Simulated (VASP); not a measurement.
A convergence study with VASP on InN (space group F-43m): one setting is varied, all else stays as given below, so the limit is that of these other settings. Each run relaxes cell and ions from the cell shown. The basis is that of the starting cell, so low cut-offs carry a Pulay error.

```xyz
2
Lattice="0.0000 2.4775 2.4775 2.4775 0.0000 2.4775 2.4775 2.4775 0.0000" Properties=species:S:1:pos:R:3 pbc="T T T"
In     0.0000     0.0000     0.0000
N      1.2388     1.2388     1.2388
```

These are LDA (Ceperley-Alder, Perdew-Zunger), VASP's LDA PAW potentials (set 64) (plane waves; VASP) values and carry that method's errors. The tightest run used: 800 eV cut-off, 9×9×9 Γ-centred mesh, Fermi-Dirac smearing of 0.020 eV, potentials In_d N.

**Question.** The settings run are ENCUT = 200; ENCUT = 240; ENCUT = 280; ENCUT = 340; ENCUT = 400; ENCUT = 480; ENCUT = 600; ENCUT = 800. From which on does the relaxed volume stay within 0.1 Å³/atom of the tightest run?

**Answer.** From ENCUT = 480 on: it is off by 0.020 there and by no more than 0.1 in any finer run, while ENCUT = 400 is off by 0.211.
| setting | relaxed volume (Å³/atom) | E (eV/atom) | plane waves | difference judged (Å³/atom) |
|---|---|---|---|---|
| ENCUT = 200 | 12.214 | -6.7895 | 203 | 2.905 |
| ENCUT = 240 | 13.122 | -6.4290 | 271 | 1.996 |
| ENCUT = 280 | 13.747 | -6.2514 | 332 | 1.372 |
| ENCUT = 340 | 14.476 | -6.1897 | 448 | 0.643 |
| ENCUT = 400 | 14.908 | -6.1768 | 562 | 0.211 |
| ENCUT = 480 | 15.098 | -6.1736 | 745 | 0.020 |
| ENCUT = 600 | 15.115 | -6.1734 | 1026 | 0.004 |
| ENCUT = 800 | 15.118 | -6.1748 | 1584 | 0.000 |

Left out are rungs that failed or repeat a setting and relaxations that didn't move; long series are thinned to 24 rows.

The structure is a typed InN crystal (space group no. 216).
